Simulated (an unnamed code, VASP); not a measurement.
# GaSb: VASP beside the unnamed code

Aim: how closely do two programs agree when they are given the same cell, functional and k mesh? The cell is taken from a series of runs on this material, whose earlier steps may have relaxed, scaled, displaced or heated it; both programs get it as it stands.

Method: plane waves, with VASP 6.6.1 beside it; LDA, in the unnamed code.

## Step 1: Starting point

The cell holds 2 atoms: 1 Ga and 1 Sb. Cell: a = 4.482 Å, b = 4.482 Å, c = 25.200 Å, α = 90.0°, β = 90.0°, γ = 120.0°. Vacuum lies along c.

## Step 2: unnamed code: zone-centre phonons, LDA

The unnamed code runs on its PAW soft_1 files.

Second derivatives magnify differences that forces hide, and they need a tight electronic threshold.

input.yaml

```yaml
crystal:
  lattice:
    - [4.4820350365, 0.0, 0.0]
    - [-2.2410175183, 3.8815562022, 0.0]
    - [0.0, 0.0, 25.2]
  atoms:
    - { symbol: Ga, position: [0.3333333333, 0.6666666667, 0.4074519782] }
    - { symbol: Sb, position: [0.6666666667, 0.3333333333, 0.3861988155] }
  periodic: [true, true, false]
kpoints:
  mp_grid: { grid: [9, 9, 1] }
hamiltonian:
  xc: lda
  pseudopotentials: { kind: paw, paw: { folder: soft_1 }, xc_functional: pbe }
scf:
  occupations: { method: gaussian, width: 0.02 }
output:
  eigenvalues: true
phonons:
  method: dfpt
```

Launch:

```bash
dft run input.yaml --threads 4 --pin off --max-ram 16384MiB --backend cpu --events-out ev --progress --plain --runs-dir out
```

Numbers of over 12 decimals in the logs are rounded to 6 here.

Output:

```text
Engine: dft, aarch64-unknown-linux-gnu
Pseudopotentials: kind: paw
Pseudopotential: Ga, paw, valence charge 13, recommended cutoff 420 eV (normal), soft_1/Ga.paw
Pseudopotential: Sb, paw, valence charge 15, recommended cutoff 420 eV (normal), soft_1/Sb.paw
Functional definition: SPW92
  exchange = slater_x
  correlation = pw_c
Crystal: 2 atoms, lattice volume = 438.411 Å³
Basis set: ecut = 420 eV, 8611 PW (Γ), exchange–correlation on 60×60×360 points (8 copies of the dense FFT grid, shifted against one another)
Bands: 18, of which v1, the nominal top of the filled ones, is band 14 counted from 1 (13 counted from 0)
Symmetry: 6 space group operations
k-points: 25 of 81 (irreducible under 2 space group operations, time reversal used)
Non-local potential: Ga, projectors of the file, l = 0: 2, l = 1: 2, l = 2: 3, l = 3: 1
Non-local potential: Sb, projectors of the file, l = 0: 2, l = 1: 2, l = 2: 2, l = 3: 1
PAW form: soft (Blöchl's): semilocal exchange-correlation on the pseudo side does not see the compensation charge
PAW frozen core: Ga, regenerated for the run's functional, and the local potential with it (the file was generated under x = pbe(κ = 0.804, μ = 0.219515), c = pbe(β = 0.066725))
PAW frozen core: Sb, regenerated for the run's functional, and the local potential with it (the file was generated under x = pbe(κ = 0.804, μ = 0.219515), c = pbe(β = 0.066725))
PAW one-centre angular grid: Ga, 590 points (default); XC on 64 Gauss nodes
PAW one-centre angular grid: Sb, 590 points (default); XC on 64 Gauss nodes
Initial density: superposition of atomic densities (neutral atoms: chi_scale 0, normalization atom)
Initial wavefunctions: pseudopotential atomic-orbital guess
Functional: x = slater, c = lda
iter 1 solved again at ethr=1.89e-3 eV; its pass at ethr=3.10e-3 eV (dr2=5.28e-1 eV) is discarded
SCF iter   1: F=—  HF=-10042.108442 eV  |F-HF|=—  |Δ(HF+E_count)|=         —  Δρ=9.27e-3  dr2=5.27e-1  ethr=1.89e-3  ⟨swp⟩=1.8  Hψ=3929  notcnv=0
preconditioner: auto → LDOS  [insulator: Δε(μ)=1.047 eV  Ē_g=13.575 eV  σ=0.020 eV  W_gap=0.54  n_scr=42 (ndim 8)  ℏωp=7.5 eV  f_vac=0.787  D(μ)=1.64/eV (n_scr^D=6)  ε∞_Penn≈1.3  β→1.0]
SCF iter   2: F=—  HF=-10042.009282 eV  |F-HF|=—  |Δ(HF+E_count)|=   9.92e-2  Δρ=4.47e-3  dr2=1.48e-1  ethr=1.88e-3  ⟨swp⟩=5.4  Hψ=1179  notcnv=0
SCF iter   3: F=—  HF=-10041.971589 eV  |F-HF|=—  |Δ(HF+E_count)|=   3.77e-2  Δρ=2.28e-3  dr2=2.45e-2  ethr=5.30e-4  ⟨swp⟩=4.2  Hψ=1217  notcnv=0
SCF iter   4: F=—  HF=-10041.954514 eV  |F-HF|=—  |Δ(HF+E_count)|=   1.71e-2  Δρ=4.68e-4  dr2=2.67e-3  ethr=8.77e-5  ⟨swp⟩=2.7  Hψ=990  notcnv=0
SCF iter   5: F=—  HF=-10041.954058 eV  |F-HF|=—  |Δ(HF+E_count)|=   4.56e-4  Δρ=1.76e-4  dr2=2.30e-4  ethr=9.54e-6  ⟨swp⟩=3.9  Hψ=863  notcnv=0  defer=2
SCF iter   6: F=—  HF=-10041.954003 eV  |F-HF|=—  |Δ(HF+E_count)|=   5.55e-5  Δρ=4.79e-5  dr2=1.26e-5  ethr=8.22e-7  ⟨swp⟩=2.7  Hψ=805  notcnv=0
SCF iter   7: F=—  HF=-10041.954003 eV  |F-HF|=—  |Δ(HF+E_count)|=   5.52e-7  Δρ=1.12e-5  dr2=8.59e-7  ethr=4.51e-8  ⟨swp⟩=3.0  Hψ=747  notcnv=0
SCF iter   8: F=—  HF=-10041.954033 eV  |F-HF|=—  |Δ(HF+E_count)|=   3.01e-5  Δρ=3.10e-6  dr2=4.69e-8  ethr=3.07e-9  ⟨swp⟩=2.8  Hψ=846  notcnv=0
SCF iter   9: F=—  HF=-10041.954033 eV  |F-HF|=—  |Δ(HF+E_count)|=   2.86e-8  Δρ=8.61e-7  dr2=3.22e-9  ethr=1.67e-10  ⟨swp⟩=2.9  Hψ=907  notcnv=0
SCF iter  10: F=—  HF=-10041.954033 eV  |F-HF|=—  |Δ(HF+E_count)|=   9.68e-9  Δρ=1.91e-7  dr2=1.75e-10  ethr=1.15e-11  ⟨swp⟩=2.8  Hψ=848  notcnv=0
SCF iter  11: F=—  HF=-10041.954033 eV  |F-HF|=—  |Δ(HF+E_count)|=   3.07e-9  Δρ=8.13e-8  dr2=3.95e-11  ethr=1.00e-12  ⟨swp⟩=3.7  Hψ=1092  notcnv=0
SCF iter  12: F=-10041.954033 eV  HF=-10041.954033 eV  |F-HF|=1.58e-10  |Δ(HF+E_count)|=  2.38e-10  Δρ=2.77e-8  dr2=4.66e-12  ethr=1.00e-12  ⟨swp⟩=12.2  Hψ=3039  notcnv=0
SCF 1 converged in 12 iterations: F = -10041.954033 eV  dr2 = 4.66e-12
  greatest PAW one-centre occupation: 0.996 electrons in one spin orbital (limit 2), on the Sb atom at site 1 (counted from 0), in its partial waves of l = 2
DFPT response loops at Γ: preconditioner auto → none (partly filled bands, converged f_vac=0.799); β = 0.50; Broyden in place of MSR1
SCF converged after 12 iterations
Free energy (F): -10041.954033 eV
Harris-Foulkes:  -10041.954033 eV  (|F-HF|=1.58e-10)
Internal energy: -10041.953755 eV  (E = F + TS)
E sigma→0 (E₀):  -10041.953894 eV
Entropy (-TS):   -0.000279 eV (-0.139 meV/atom)
Fermi energy:    -5.176160 eV
--- Per-component energies (eV) ---
  E_band       = -606.626836
  E_kinetic    = 273.729844
  E_local      = -26248.737974  (includes V_loc(G=0)·N_el)
  E_nonlocal   = 300.112320
  E_hartree    = 12988.399569
  E_xc         = -159.403462
  E_vxc        = -144.720732  (∫ρ·V_xc dr)
  E_paw        = -6307.493062  (= ΣΔE_a)
  E_vpaw       = -763.809393  (= ΣTr[D̂ρ^β])
  E_aug_tail   = -0.000100  (compensation charges beyond the density's cutoff)
  E_ewald      = 9109.151817
  E_core_change = 2.287292  (= ΣΔE_core)
  E_smearing   = -0.000279  (= −TS)
  E_closure    = 0.000000  (closes the sum)
  Σ components = -10041.954033   (vs F -10041.954033, Δ=0.00e0)
--- Band table (eV; the first three rows and the last of 25) ---
  k-point 0: bands = [... 10 lower, -15.1233, -7.5357, -5.5842, -5.5842, -5.2455, -1.8922, -1.3220, -1.3220]
  k-point 1: bands = [... 10 lower, -15.0244, -7.8634, -6.4551, -5.7819, -4.1065, -1.8620 (-1.8620°), -1.4264, -0.9181]
  k-point 2: bands = [... 10 lower, -14.7387, -8.9690, -6.4945, -6.1897, -3.5735, -2.0075, -0.9033, -0.0504]
  k-point 24: bands = [... 10 lower, -14.0865, -10.4867, -7.4234, -5.8171, -3.1424, -1.6920, -0.6836, 0.3239]
  ° read free of the cell's end (the report's vacuum.weakly_bound_levels)
--- Phonons (Γ-DFPT): 4 representative perturbations + reference, on 25 of 81 k-points (Σ response iterations 19) ---
  k mesh reduced under 2 symmetry operations, with k and −k counted as one. Each operation leaves every solved perturbation unchanged. A smaller set is not used because it would not reduce the number of displacements times k-points to solve
  ASR residual: 7.038e-5 → 0.000e0 eV/Å²; symmetrization residual: 3.119e-5 eV/Å²
  ASR residual per site (eV/Å²): 7.04e-5 3.25e-5
  Γ frequencies (cm⁻¹): 0.00 0.00 0.00 110.94 208.69 208.69
  non-analytic LO–TO correction: not included (Born effective charges unavailable; polar crystals: no LO–TO splitting at Γ)
```

The job ended after 37 s (4 threads of Arm Neoverse V1, shared host; peak memory 1.1 GiB).

In the SCF lines HF is the Harris–Foulkes energy and dr2 the Hartree energy of the density residual, in eV; the loop may stop once dr2 is under the threshold and the program's other checks hold. Hψ counts applications of the Hamiltonian.

(Continued in part 2 of 2.)

[Lines on the potential files, build, host, timing and source positions are cut from VASP's logs without a mark.]

[Logs are printed without paths, hosts, clocks, repeated set-up lines and the standing remarks that a program may print on its own settings, such as how far it seeks lower states.]

[Hosts, paths, dates, database ids (printed as entryN), source tags and the programs' standing remarks are cut or masked in the printed files.]

[VASP runs that did not converge can be left out without a line of their own.]
